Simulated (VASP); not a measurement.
All values below come from PBEsol GGA, VASP's PBE PAW potentials (set 64) (plane waves; VASP 6.6.1).

The input files of a VASP run:

### KPOINTS
```
K-points
0
gamma
 8 8 6
```

**POSCAR**
```
MgB2
1
    1.5141000000    -2.6224980000     0.0000000000
    1.5141000000     2.6224980000     0.0000000000
    0.0000000000     0.0000000000     3.4496000000
Mg B
1 2
Direct
  0.0000000000   0.0000000000   0.0000000000
  0.3333330000   0.6666670000   0.5000000000
  0.6666670000   0.3333330000   0.5000000000
```

**INCAR**
```
# general
SYSTEM=MgB2
PREC  =Accurate
ENCUT =400
LREAL =.FALSE.
LASPH =.TRUE.

# electronic loop
EDIFF =1E-6
NELM  =100
ALGO  =Normal

# smearing
ISMEAR=-1
SIGMA =0.1

# functional
GGA   =PS

# ions
ISIF  =2

# output
LWAVE =.FALSE.
LCHARG=.FALSE.
```

POTCAR, in this order: Mg B (PBE.64 set). Program: vasp_std.

What VASP printed:

File OSZICAR:
```
       N       E                     dE             d eps       ncg     rms          rms(c)
DAV:   1    -0.132662021732E+01   -0.13266E+01   -0.34946E+03   728   0.670E+02
DAV:   2    -0.177226892605E+02   -0.16396E+02   -0.15222E+02   960   0.918E+01
DAV:   3    -0.179044814424E+02   -0.18179E+00   -0.18117E+00   768   0.112E+01
DAV:   4    -0.179047593474E+02   -0.27791E-03   -0.27789E-03  1000   0.410E-01
DAV:   5    -0.179047596361E+02   -0.28868E-06   -0.28840E-06   816   0.816E-03    0.540E+00
DAV:   6    -0.164693830373E+02    0.14354E+01   -0.23911E+00   680   0.849E+00    0.257E+00
DAV:   7    -0.162167406857E+02    0.25264E+00   -0.11765E+00   752   0.591E+00    0.767E-01
DAV:   8    -0.162176197718E+02   -0.87909E-03   -0.10596E-01   696   0.209E+00    0.413E-01
DAV:   9    -0.162086271976E+02    0.89926E-02   -0.26523E-02   728   0.895E-01    0.536E-02
DAV:  10    -0.162085777152E+02    0.49482E-04   -0.10162E-03   872   0.219E-01    0.214E-02
DAV:  11    -0.162085663077E+02    0.11408E-04   -0.78407E-05   712   0.568E-02    0.417E-03
DAV:  12    -0.162085653519E+02    0.95579E-06   -0.59425E-06   768   0.145E-02
   1 F= -.16208565E+02 E0= -.16193608E+02  d E =-.299138E-01
```

**OUTCAR**
```
------------------------ aborting loop because EDIFF is reached ----------------------------------------
  FORCE on cell =-STRESS in cart. coord.  units (eV):
  Direction    XX          YY          ZZ          XY          YZ          ZX
  --------------------------------------------------------------------------------------
  Total        1.2962593      1.2962592      0.6755708     -0.0000000      0.0000000      0.0000000
  in kB       75.8113132     75.8113058     39.5105404     -0.0000000      0.0000000      0.0000000
  external PRESSURE =      63.7110531 kB  Pullay stress =       0.0000000 kB
  volume of cell :       27.39
      direct lattice vectors                 reciprocal lattice vectors
     1.514100000 -2.622498000  0.000000000     0.330229179 -0.190657915  0.000000000
     1.514100000  2.622498000  0.000000000     0.330229179  0.190657915  0.000000000
     0.000000000  0.000000000  3.449600000     0.000000000  0.000000000  0.289888683
 POSITION                                       TOTAL-FORCE (eV/Angst)
 -----------------------------------------------------------------------------------
      0.00000      0.00000      0.00000        -0.000000      0.000000      0.000000
      1.51410      0.87417      1.72480         0.000000     -0.000000      0.000000
      1.51410     -0.87417      1.72480        -0.000000     -0.000000     -0.000000
 -----------------------------------------------------------------------------------
    total drift:                                0.000000     -0.000000      0.000000
  FREE ENERGIE OF THE ION-ELECTRON SYSTEM (eV)
  ---------------------------------------------------
  free  energy   TOTEN  =       -16.2085653519 eV

  energy  without entropy=      -16.1786515254  energy(sigma->0) =      -16.19360844
```
(Selected blocks of OUTCAR.)

File OUTCAR:
```
 val. band max:        5.5031438593   @ k =   0.1250  -0.0000   0.1667

 cond. band min:       5.6409889865   @ k =   0.3750   0.1250   0.3333


 Fermi energy:         5.6056438463

 k-point     1 :       0.0000    0.0000    0.0000
  band No.  band energies     occupation
      1      -7.1366      2.00000
      2       2.5892      2.00000
      3       6.0220      0.03064
      4       6.0220      0.03061
      5       7.4274      0.00000
      6      12.1268      0.00000
      7      12.1268      0.00000
      8      14.3287      0.00000

 k-point     2 :       0.1250   -0.0000    0.0000
  band No.  band energies     occupation
      1      -6.8563      2.00000
      2       2.8613      2.00000
      3       4.7247      1.99970
      4       5.4146      1.74224
      5       7.6670      0.00000
      6      11.9454      0.00000
      7      13.3063      0.00000
      8      14.8385      0.00000

 k-point     3 :       0.2500   -0.0000    0.0000
  band No.  band energies     occupation
      1      -6.0228      2.00000
      2       2.1705      2.00000
      3       3.6617      2.00000
      4       4.3826      1.99999
      5       8.3742      0.00000
      6      11.2978      0.00000
      7      12.7507      0.00000
      8      15.2967      0.00000

 k-point     4 :       0.3750   -0.0000    0.0000
  band No.  band energies     occupation
      1      -4.6617      2.00000
      2      -0.4368      2.00000
      3       3.6335      2.00000
      4       4.8920      1.99841
      5       9.2508      0.00000
      6      10.2495      0.00000
      7      10.9560      0.00000
      8      14.2440      0.00000

 k-point     5 :       0.5000   -0.0000    0.0000
  band No.  band energies     occupation
      1      -3.0720      2.00000
      2      -2.4649      2.00000
      3       3.3701      2.00000
      4       5.8292      0.19325
      5       8.8425      0.00000
      6       9.5755      0.00000
      7      11.2366      0.00000
...
```

At this cut-off the stress carries a Pulay error, which pulls relaxed volumes low.

The structure is a typed MgB2 crystal (P6/mmm). The cell was not relaxed at this level: it is the typed cell with its lattice scaled by 0.98, so its volume is 5.9 % smaller, and it was held fixed in this run. MgB2 is a metal here, so the printed band edges are only the mesh levels next to the Fermi energy and not a gap. The k-mesh is coarse (spacing up to 0.30 per Å, 2π included), so the numbers may not be converged in it.
